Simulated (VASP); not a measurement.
All values below come from PBEsol GGA, VASP's PBE PAW potentials (set 64) (plane waves; VASP).

VASP input:

### INCAR
```
! general
SYSTEM  = CsPbBr3
PREC    = Accurate
ENCUT   = 400
LREAL   = .False.
LASPH   = .True.
NBANDS  = 78

! electronic loop
EDIFF   = 1E-7   ! SCF stop (eV)
NELM    = 100
ALGO    = Normal
LMAXMIX = 4   ! l cut-off of mixed one-centre charges

! smearing
ISMEAR  = 0   ! Gaussian
SIGMA   = 0.01   ! width (eV)

! functional
GGA     = PS   ! PBEsol

! output
LWAVE   = .False.
LCHARG  = .False.
NEDOS   = 1001   ! DOS grid

! other
LOPTICS = .True.
CSHIFT  = 0.1
```

File KPOINTS:
```
K-points
0
gamma
  7 7 7
0 0 0
```

**POSCAR**
```
CsPbBr3
1.0
  5.8731067799   0.0000000000   0.0000000000
  0.0000000000   5.8731067799   0.0000000000
  0.0000000000   0.0000000000   5.8731067799
Cs Pb Br
1 1 3
Cartesian
  0.0000000000   0.0000000000   0.0000000000
  2.9365533899   2.9365533899   2.9365533899
  2.9365533899   0.0000000000   2.9365533899
  0.0000000000   2.9365533899   2.9365533899
  2.9365533899   2.9365533899   0.0000000000
```

POTCAR, in this order: Cs_sv Pb_d Br (PBE.64 set). Program: vasp_std.

What VASP printed:

File OSZICAR:
```
       N       E                     dE             d eps       ncg     rms          rms(c)
DAV:   1     0.337310243119E+03    0.33731E+03   -0.13383E+04  3120   0.409E+02
DAV:   2     0.244723411472E+02   -0.31284E+03   -0.28327E+03  3456   0.129E+02
DAV:   3    -0.162286533341E+02   -0.40701E+02   -0.39595E+02  3702   0.536E+01
DAV:   4    -0.172964908078E+02   -0.10678E+01   -0.10660E+01  3738   0.964E+00
DAV:   5    -0.173193518412E+02   -0.22861E-01   -0.22858E-01  4088   0.144E+00    0.449E+00
DAV:   6    -0.168463543448E+02    0.47300E+00   -0.20241E-01  4708   0.344E+00    0.233E+00
DAV:   7    -0.168052217407E+02    0.41133E-01   -0.18041E-01  4528   0.134E+00    0.103E+00
DAV:   8    -0.168133044864E+02   -0.80827E-02   -0.31393E-02  3708   0.721E-01    0.324E-01
DAV:   9    -0.168105795269E+02    0.27250E-02   -0.29108E-03  4328   0.306E-01    0.695E-02
DAV:  10    -0.168109282312E+02   -0.34870E-03   -0.75113E-04  3598   0.722E-02    0.306E-02
DAV:  11    -0.168109487352E+02   -0.20504E-04   -0.49928E-05  3912   0.184E-02    0.116E-02
DAV:  12    -0.168109505563E+02   -0.18211E-05   -0.39069E-06  3614   0.592E-03    0.462E-03
DAV:  13    -0.168109508495E+02   -0.29320E-06   -0.76082E-07  3768   0.247E-03    0.162E-03
DAV:  14    -0.168109510493E+02   -0.19978E-06   -0.88218E-08  3624   0.786E-04    0.330E-04
DAV:  15    -0.168109510132E+02    0.36085E-07   -0.71768E-09  2416   0.232E-04
   1 F= -.16810951E+02 E0= -.16810951E+02  d E =-.126457E-33
 imaginary and real dielectric function
```

**OUTCAR**
```
------------------------ aborting loop because EDIFF is reached ----------------------------------------
  FORCE on cell =-STRESS in cart. coord.  units (eV):
  Direction    XX          YY          ZZ          XY          YZ          ZX
  --------------------------------------------------------------------------------------
  Total       -0.0803199     -0.0803199     -0.0803199      0.0000000      0.0000000     -0.0000000
  in kB       -0.6352286     -0.6352286     -0.6352286      0.0000000      0.0000000     -0.0000000
  external PRESSURE =      -0.6352286 kB  Pullay stress =       0.0000000 kB
  volume of cell :      202.58
      direct lattice vectors                 reciprocal lattice vectors
     5.873106780  0.000000000  0.000000000     0.170267635  0.000000000  0.000000000
     0.000000000  5.873106780  0.000000000     0.000000000  0.170267635  0.000000000
     0.000000000  0.000000000  5.873106780     0.000000000  0.000000000  0.170267635
 POSITION                                       TOTAL-FORCE (eV/Angst)
 -----------------------------------------------------------------------------------
      0.00000      0.00000      0.00000         0.000000      0.000000      0.000000
      2.93655      2.93655      2.93655         0.000000      0.000000      0.000000
      2.93655      0.00000      2.93655         0.000000      0.000000      0.000000
      0.00000      2.93655      2.93655         0.000000      0.000000      0.000000
      2.93655      2.93655      0.00000         0.000000      0.000000      0.000000
 -----------------------------------------------------------------------------------
    total drift:                                0.000000      0.000000     -0.000000
  FREE ENERGIE OF THE ION-ELECTRON SYSTEM (eV)
  ---------------------------------------------------
  free  energy   TOTEN  =       -16.8109510132 eV

  energy  without entropy=      -16.8109510132  energy(sigma->0) =      -16.81095101

 plasma frequency squared (from intraband transitions) (eV^2)
  --------------------------------------------------------------------------------------
       0.000      -0.000       0.000
      -0.000       0.000       0.000
       0.000       0.000       0.000

 plasma frequency squared (from interband transitions, int dw w eps(2)(w)) (eV^2)
  --------------------------------------------------------------------------------------
     245.177       0.000       0.000      -0.000      -0.000      -0.000
       0.000       0.000     245.177       0.000       0.000       0.000
      -0.000       0.000       0.000      -0.000     245.177       0.000
```
(Selected blocks of OUTCAR.)

File OUTCAR:
```
 val. band max:        0.7980871300   @ k =   0.4286   0.4286   0.4286

 cond. band min:       2.8820773374   @ k =   0.4286   0.4286   0.4286


 Fermi energy:         0.8812239653

 k-point     1 :       0.0000    0.0000    0.0000
  band No.  band energies     occupation
      1     -20.2583      2.00000
      2     -15.6262      2.00000
      3     -15.6262      2.00000
      4     -15.4553      2.00000
      5     -15.4553      2.00000
      6     -15.4553      2.00000
      7     -13.6434      2.00000
      8     -12.9098      2.00000
      9     -12.9098      2.00000
     10      -7.0352      2.00000
     11      -7.0352      2.00000
     12      -7.0352      2.00000
     13      -5.8421      2.00000
     14      -3.1874      2.00000
     15      -3.1874      2.00000
     16      -3.1874      2.00000
     17      -0.9765      2.00000
     18      -0.9765      2.00000
     19      -0.9765      2.00000
     20      -0.8580      2.00000
     21      -0.8580      2.00000
     22      -0.8580      2.00000
     23       4.0699      0.00000
     24       5.2122      0.00000
     25       5.2122      0.00000
     26       5.9542      0.00000
     27       5.9542      0.00000
     28       5.9542      0.00000
     29       7.1358      0.00000
     30       7.1358      0.00000
     31       7.1358      0.00000
     32       8.7789      0.00000
     33       8.7789      0.00000
     34       8.7789      0.00000
     35      10.8929      0.00000
     36      10.8929      0.00000
     37      10.8929      0.00000
     38      11.1714      0.00000
     39      11.1714      0.00000
     40      11.7844      0.00000
     41      13.1265      0.00000
     42      13.1265      0.00000
     43      13.5881      0.00000
     44      13.5881      0.00000
     45      13.5881      0.00000
     46      14.0218      0.00000
     47      14.0218      0.00000
     48      14.0218      0.00000
     49      14.0743      0.00000
     50      14.3678      0.00000
     51      14.3678      0.00000
...
```

The Γ-centred 7×7×7 mesh misses the R point (0.5, 0.5, 0.5), where the band edges of cubic CsPbBr3 lie. The printed band edges, at the nearest mesh point, therefore give too wide a gap. The dielectric response may not be converged in the k-mesh either. Unless said otherwise, spin-orbit coupling is left out, though it shifts the bands of the heavy elements here.

The compound is CsPbBr3 in the cubic perovskite structure, the ideal cubic form; the compound distorts at low or room temperature. It was relaxed first.
